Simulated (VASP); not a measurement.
# BeAu (P6/mmm) in VASP: notebook

Runs on BeAu. Level: PBE. Tasks: single point, relaxation of cell and atoms.

Everything below comes from runs of VASP 6.6.1. Logs are shortened: lines on timing, memory, paths and dates and some standing lists are left out, and cuts for length are marked.

## (1) The cell of the first run

It takes space group P6/mmm (No. 191, hexagonal). Conventional cell: a = 2.768 Å, b = 2.768 Å, c = 4.692 Å, α = 90.00°, β = 90.00°, γ = 120.00°. Be (site symmetry 6/mmm) has 2 Au at 2.35 Å and 6 Be at 2.77 Å within 3.1 Å. Within 3.1 Å of Au (site symmetry 6/mmm) lie 2 Be at 2.35 Å and 6 Au at 2.77 Å.

The cell was generated, and may not be a known phase.

## (2) Single point, PBE

Input file INCAR:

```
SYSTEM = BeAu
ALGO = Normal ; EDIFF = 1E-6
ENCUT = 520 ; GGA = PE
ISIF = 2 ; ISMEAR = 0
LASPH = .TRUE. ; LCHARG = .FALSE.
LREAL = .FALSE. ; LWAVE = .FALSE.
NBANDS = 14 ; NELM = 100
PREC = Accurate ; SIGMA = 0.1
```

Input file KPOINTS:

```
k-points
0
G
  24 24 12
  0 0 0
```

Input file POSCAR:

```
BeAu
1.0
    2.7684653199      0.0000000000      0.0000000000
   -1.3842326599      2.3975612965      0.0000000000
    0.0000000000      0.0000000000      4.6917901757
Be Au
1 1
Direct
    0.0000000000      0.0000000000      0.0000000000
    0.0000000000      0.0000000000      0.5000000000
```

Potentials or basis: VASP PAW PBE potentials, release 64 (Be, Au).

The run is started by

```sh
cat potpaw_PBE.64/Be/POTCAR potpaw_PBE.64/Au/POTCAR > POTCAR
mpirun -np 1 vasp_std > vasp.out
```

OUTCAR:

```text
SYSTEM = BeAu
   EDIFF = 1E-6
   ENCUT = 520
   GGA = PE
   ISIF = 2
   ISMEAR = 0
   LASPH = .TRUE.
   LREAL = .FALSE.
   NELM = 100
   PREC = Accurate

 ion  position               nearest neighbor table
   1  0.000  0.000  0.000-   2 2.35   2 2.35
   2  0.000  0.000  0.500-   1 2.35   1 2.35

  LATTYP: Found a hexagonal cell.
 ALAT       =     2.7684653199
 C/A-ratio  =     1.6947260065

  Lattice vectors:

 A1 = (   2.7684653199,   0.0000000000,   0.0000000000)
 A2 = (  -1.3842326599,   2.3975612965,   0.0000000000)
 A3 = (   0.0000000000,   0.0000000000,   4.6917901757)

Analysis of symmetry for initial positions (statically):
=====================================================================
 Subroutine PRICEL returns:
 Original cell was already a primitive cell.

 Routine SETGRP: Setting up the symmetry group for a
 hexagonal supercell.

 Subroutine GETGRP returns: Found 24 space group operations
 (whereof 24 operations were pure point group operations)
 out of a pool of 24 trial point group operations.

The static configuration has the point symmetry D_6h.

Analysis of symmetry for dynamics (positions and initial velocities):
=====================================================================
 Subroutine PRICEL returns:
 Original cell was already a primitive cell.

 Routine SETGRP: Setting up the symmetry group for a
 hexagonal supercell.

 Subroutine GETGRP returns: Found 24 space group operations
 (whereof 24 operations were pure point group operations)
 out of a pool of 24 trial point group operations.

The dynamic configuration has the point symmetry D_6h.

 Subroutine INISYM returns: Found 24 space group operations
 (whereof 24 operations are pure point group operations),
 and found     1 'primitive' translations

----------------------------------------------------------------------------------------

                                     Primitive cell

  volume of cell :      31.1421

  direct lattice vectors                    reciprocal lattice vectors
     2.768465320  0.000000000  0.000000000     0.361210954  0.208545242  0.000000000
    -1.384232660  2.397561297  0.000000000     0.000000000  0.417090483  0.000000000
     0.000000000  0.000000000  4.691790176     0.000000000  0.000000000  0.213138261

  length of vectors
     2.768465320  2.768465320  4.691790176     0.417090483  0.417090483  0.213138261

  position of ions in fractional coordinates (direct lattice)
     0.000000000  0.000000000  0.000000000
     0.000000000  0.000000000  0.500000000

  ion indices of the primitive-cell ions
   primitive index   ion index
                 1           1
                 2           2

----------------------------------------------------------------------------------------

 KPOINTS: k-points

Automatic generation of k-mesh.
 Grid dimensions read from file:
 generate k-points for:   24   24   12

 Generating k-lattice:

  Cartesian coordinates                     Fractional coordinates (reciprocal lattice)
     0.015050456  0.008689385  0.000000000     0.041666667  0.000000000  0.000000000
     0.000000000  0.017378770  0.000000000     0.000000000  0.041666667  0.000000000
     0.000000000  0.000000000  0.017761522     0.000000000  0.000000000  0.083333333

  Length of vectors
     0.017378770  0.017378770  0.017761522

  Shift w.r.t. Gamma in fractional coordinates (k-lattice)
     0.000000000  0.000000000  0.000000000

 Subroutine IBZKPT returns following result:
 ===========================================

 Found    427 irreducible k-points:

 Following reciprocal coordinates:
            Coordinates               Weight
  0.000000  0.000000  0.000000      1.000000
  0.041667  0.000000  0.000000      6.000000
  0.083333  0.000000  0.000000      6.000000
  0.125000  0.000000  0.000000      6.000000
  0.166667  0.000000  0.000000      6.000000
  0.208333  0.000000  0.000000      6.000000
[... 16 lines left out ...]
  0.416667  0.041667  0.000000     12.000000
  0.458333  0.041667  0.000000     12.000000
 [... further k-points ...]
   k-points           NKPTS =    427   k-points in BZ     NKDIM =    427   number of bands    NBANDS=     14
   number of dos      NEDOS =    301   number of ions     NIONS =      2
   total plane-waves  NPLWV =  20736
   dimension x,y,z NGX =    24 NGY =   24 NGZ =   36
   dimension x,y,z NGXF=    48 NGYF=   48 NGZF=   72
   ions per type =               1   1
   NGX,Y,Z   is equivalent  to a cutoff of  14.41, 14.41, 12.76 a.u.
   NGXF,Y,Z  is equivalent  to a cutoff of  28.82, 28.82, 25.51 a.u.
 SYSTEM =  BeAu
   PREC   = accura    normal or accurate (medium, high low for compatibility)
   ISTART =      0    job   : 0-new  1-cont  2-samecut
   ICHARG =      2    charge: 1-file 2-atom 10-const
   ISPIN  =      1    spin polarized calculation?
   LNONCOLLINEAR =      F non collinear calculations
   LSORBIT =      F    spin-orbit coupling
   LASPH  =      T    aspherical Exc in radial PAW
   ENCUT  =  520.0 eV  38.22 Ry    6.18 a.u.   5.15  5.15  8.72*2*pi/ulx,y,z
   NELM   =    100;   NELMIN=  2; NELMDL= -5     # of ELM steps
   EDIFF  = 0.1E-05   stopping-criterion for ELM
   LREAL  =      F    real-space projection
   EDIFFG = 0.1E-04   stopping-criterion for IOM
   NSW    =      0    number of steps for IOM
   IBRION =     -1    ionic relax: 0-MD 1-quasi-New 2-CG
   NFREE  =      0    steps in history (QN), initial steepest desc. (CG)
   ISIF   =      2    stress and relaxation
   ISYM   =      2    0-nonsym 1-usesym 2-fastsym
   POTIM  = 0.5000    time-step for ionic-motion
   TEBEG  =    0.0;   TEEND  =   0.0 temperature during run
   PSTRESS=    0.0 pullay stress
   NELECT =      13.0000    total number of electrons
   NUPDOWN=      -1.0000    fix difference up-down
   EMIN   =  10.00;   EMAX   =-10.00  energy-range for DOS
   EFERMI =   0.00;   METHOD = LEGACY
   ISMEAR =     0;   SIGMA  =   0.10  broadening in eV -4-tet -1-fermi 0-gaus
   EFERMI_NEDOS =   21; number of points for ismear=-14 and -15
   IALGO  =     38    algorithm
   IMIX   =      4    mixing-type and parameters
     AMIX     =   0.40;   BMIX     =  1.00
     AMIX_MAG =   1.60;   BMIX_MAG =  1.00
  volume/ion in A,a.u.               =      15.57       105.08
  Fermi-wavevector in a.u.,A,eV,Ry     =   1.223508  2.312095 20.367539  1.496972
  Thomas-Fermi vector in A             =   2.358616
   LORBIT       =      0    0 simple, 1 ext, 2 COOP (PROOUT), +10 PAW based schemes
   GGA     = PE    functional components
   LHFCALC =     F    Hartree Fock is set to
   AEXX    =    0.0000 exact exchange contribution
   IVDW    =     0    specifies the selected vdW correction
   LEPSILON=     F    determine dielectric tensor
   LRPA    =     F    only Hartree local field effects (RPA)
 non-spin polarized calculation
 Gauss-broadening in eV      SIGMA  =   0.10
  energy-cutoff  :      520.00
  volume of cell :       31.14
 maximum number of plane-waves:       855
 NGX is ok and might be reduce to    24
   NGX = 11   NGY = 11   NGZ = 17

 number of electron      13.0000001 magnetization

 Free energy of the ion-electron system (eV)
  ---------------------------------------------------
  ext. energy  EPLUGINS =         0.00000000
  ---------------------------------------------------
  free energy    TOTEN  =        -5.96072453 eV

  energy without entropy =       -5.95844003  energy(sigma->0) =       -5.95958228

 E-fermi :   6.7897     XC(G=0): -10.9207

 val. band max:        6.7877332205   @ k =   0.2917   0.0417   0.0833
 cond. band min:       6.7987800164   @ k =   0.2500   0.0000   0.0000
 fundamental gap:      0.0110467959
 Fermi energy:         6.7897087075

 k-point     1 :       0.0000    0.0000    0.0000
  band No.  band energies     occupation
      1      -2.7608      2.00000
      2      -0.5588      2.00000
      3       1.7316      2.00000
      4       1.7316      2.00000
      5       3.4297      2.00000
      6       3.4297      2.00000
      7       4.3106      2.00000
      8       7.3349      0.00000
      9      17.0977      0.00000
     10      17.0977      0.00000
     11      19.4524      0.00000
     12      22.1179      0.00000
     13      26.1682      0.00000
     14      26.1682      0.00000

 k-point     2 :       0.0417    0.0000    0.0000
  band No.  band energies     occupation
      1      -2.7043      2.00000
      2      -0.5252      2.00000
      3       1.7036      2.00000
      4       1.7729      2.00000
      5       3.2528      2.00000
      6       3.4200      2.00000
      7       4.5032      2.00000
      8       7.3417      0.00000
      9      16.9570      0.00000
     10      17.0123      0.00000
     11      19.4978      0.00000
     12      22.1109      0.00000
     13      25.9922      0.00000
     14      26.3206      0.00000

 k-point     3 :       0.0833    0.0000    0.0000
  band No.  band energies     occupation
      1      -2.5378      2.00000
      2      -0.4261      2.00000
      3       1.6265      2.00000
      4       1.8955      2.00000
      5       2.9131      2.00000
      6       3.3917      2.00000
      7       4.8908      2.00000
      8       7.3626      0.00000
      9      16.5412      0.00000
     10      16.7750      0.00000
     11      19.6259      0.00000
     12      22.0797      0.00000
     13      25.7183      0.00000
     14      26.7422      0.00000
[... 324 lines left out ...]
 k-point    23 :       0.4167    0.0417    0.0000
  band No.  band energies     occupation
      1      -0.5166      2.00000
      2       0.7484      2.00000
      3       1.1262      2.00000
      4       2.8721      2.00000
      5       3.7350      2.00000
      6       4.7393      2.00000
      7       8.0526      0.00000
      8       8.7558      0.00000
      9      10.1945      0.00000
     10      13.5946      0.00000
     11      15.3060      0.00000
     12      17.6540      0.00000
     13      21.0821      0.00000
     14      21.6444      0.00000

 k-point    24 :       0.4583    0.0417    0.0000
  band No.  band energies     occupation
      1      -0.5472      2.00000
      2       0.6980      2.00000
      3       1.2718      2.00000
      4       2.8537      2.00000
      5       3.9936      2.00000
      6       4.8742      2.00000
      7       7.9915      0.00000
      8       8.9262      0.00000
      9      10.2324      0.00000
     10      13.3756      0.00000
     11      14.7331      0.00000
     12      17.3891      0.00000
     13      21.0202      0.00000
     14      21.6022      0.00000

 [... further k-points ...]

------------------------ aborting loop because EDIFF is reached ----------------------------------------

  FORCE on cell =-STRESS in cart. coord.  units (eV):
  Direction    XX          YY          ZZ          XY          YZ          ZX
  --------------------------------------------------------------------------------------
  -------------------------------------------------------------------------------------
  Total       -0.0544779     -0.0544779      0.0025882     -0.0000000     -0.0000000      0.0000000
  in kB       -2.8027428     -2.8027428      0.1331582     -0.0000000     -0.0000000      0.0000000
  external PRESSURE =      -1.8241092 kB  Pullay stress =       0.0000000 kB

 VOLUME and BASIS-vectors are now :
 -----------------------------------------------------------------------------
  energy-cutoff  :      520.00
  volume of cell :       31.14
      direct lattice vectors                 reciprocal lattice vectors
     2.768465320  0.000000000  0.000000000     0.361210954  0.208545242  0.000000000
    -1.384232660  2.397561297  0.000000000     0.000000000  0.417090483  0.000000000
     0.000000000  0.000000000  4.691790176     0.000000000  0.000000000  0.213138261

 POSITION                                       TOTAL-FORCE (eV/Angst)
 -----------------------------------------------------------------------------------
      0.00000      0.00000      0.00000        -0.000000      0.000000      0.000000
      0.00000      0.00000      2.34590         0.000000      0.000000      0.000000
 -----------------------------------------------------------------------------------
    total drift:                                0.000000     -0.000000      0.000000

  FREE ENERGIE OF THE ION-ELECTRON SYSTEM (eV)
  ---------------------------------------------------
  free  energy   TOTEN  =        -5.9607245309 eV

  energy  without entropy=       -5.9584400303  energy(sigma->0) =       -5.95958228
```

Wall time 44 s (1 thread of Intel Xeon 6975P-C (Granite Rapids), shared host); peak memory 0.31 GiB.

Results:

| Item | Value |
| --- | --- |
| Free energy | -5.9607 eV |
| Pressure | -0.2 GPa |
| Band gap on the k mesh | zero (an odd number of electrons rules out a gap without spin polarisation) |

Caveat: spin-orbit coupling is left out, which moves the levels of the heavy elements.

[end of part 1 of 2]

The gap in the log of VASP goes by the Fermi energy; the results here count the filled bands.